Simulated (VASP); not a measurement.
Calculation: r2SCAN meta-GGA, VASP's PBE PAW potentials (set 64) (plane waves; VASP).

VASP ran on this input.

### POSCAR
```
InAgTe2
1
   -3.2525542391     3.2525542391     6.4199152900
    3.2525542391    -3.2525542391     6.4199152900
    3.2525542391     3.2525542391    -6.4199152900
Ag In Te
2 2 4
Direct
  0.7500000000   0.2500000000   0.5000000000
  0.0000000000   0.0000000000   0.0000000000
  0.2500000000   0.7500000000   0.5000000000
  0.5000000000   0.5000000000   0.0000000000
  0.1212820820   0.1250000000   0.4962820820
  0.6287179180   0.6250000000   0.5037179180
  0.3750000000   0.8787179180   0.0037179180
  0.8750000000   0.3712820820   0.9962820820
```

**INCAR**
```
ENCUT=400
LMIXTAU=T
NELM=100
LCHARG=F
EDIFF=1E-7   # SCF stop (eV)
METAGGA=R2SCAN
NEDOS=601
LMAXMIX=4
ISIF=2
LEFG=T
LWAVE=F
LASPH=T
PREC=Accurate
LREAL=F
SYSTEM=InAgTe2
ISMEAR=-5   # tetrahedra, Bloechl
LORBIT=11
ALGO=Normal   # blocked Davidson
```

**KPOINTS_OPT**
```
k-points along high-symmetry lines
6
Line-mode
Reciprocal
  0.000000   0.000000   0.000000 ! GAMMA
  0.000000   0.000000   0.500000 ! X

  0.000000   0.000000   0.500000 ! X
  0.250000   0.250000   0.250000 ! P

  0.250000   0.250000   0.250000 ! P
  0.000000   0.500000   0.000000 ! N

  0.000000   0.500000   0.000000 ! N
  0.000000   0.000000   0.000000 ! GAMMA

  0.000000   0.000000   0.000000 ! GAMMA
  0.500000   0.500000  -0.500000 ! M

  0.500000   0.500000  -0.500000 ! M
  0.314373   0.685627  -0.314373 ! S

 -0.314373   0.314373   0.314373 ! S_0
  0.000000   0.000000   0.000000 ! GAMMA

  0.000000   0.000000   0.500000 ! X
 -0.128745   0.128745   0.500000 ! R

  0.500000   0.500000  -0.128745 ! G
  0.500000   0.500000  -0.500000 ! M
```

File KPOINTS:
```
Automatic mesh
0
Gamma
6 6 6
0 0 0
```

POTCAR, in this order: Ag In_d Te (PBE.64 set). Program: vasp_std.

Unless said otherwise, spin-orbit coupling is left out, though it shifts the bands of the heavy elements here.

Q: Estimate the energy per atom (σ→0), band gap (over mesh and band path).

A: 
The energy per atom (σ→0) comes out as -24.067 eV/atom and the band gap (over mesh and band path) is 0.54 eV.

### OSZICAR
```
...
DAV:  20    -0.192534317721E+03   -0.72125E-04   -0.53347E-05  3599   0.396E-02    0.483E-02
DAV:  21    -0.192534346177E+03   -0.28456E-04   -0.27349E-05  2655   0.301E-02    0.437E-02
DAV:  22    -0.192534351253E+03   -0.50762E-05   -0.44484E-06  2826   0.135E-02    0.407E-02
DAV:  23    -0.192534352071E+03   -0.81733E-06   -0.62736E-07  2640   0.549E-03    0.409E-02
DAV:  24    -0.192534351981E+03    0.89919E-07   -0.91629E-08  1783   0.194E-03
   1 F= -.19253435E+03 E0= -.19253435E+03  d E =0.000000E+00
       N       E                     dE             ncg
       N       E                     dE             ncg
```

The structure was generated: InAgTe2 was put into the chalcopyrite type (I-42d), which need not be its known phase. It was relaxed first.
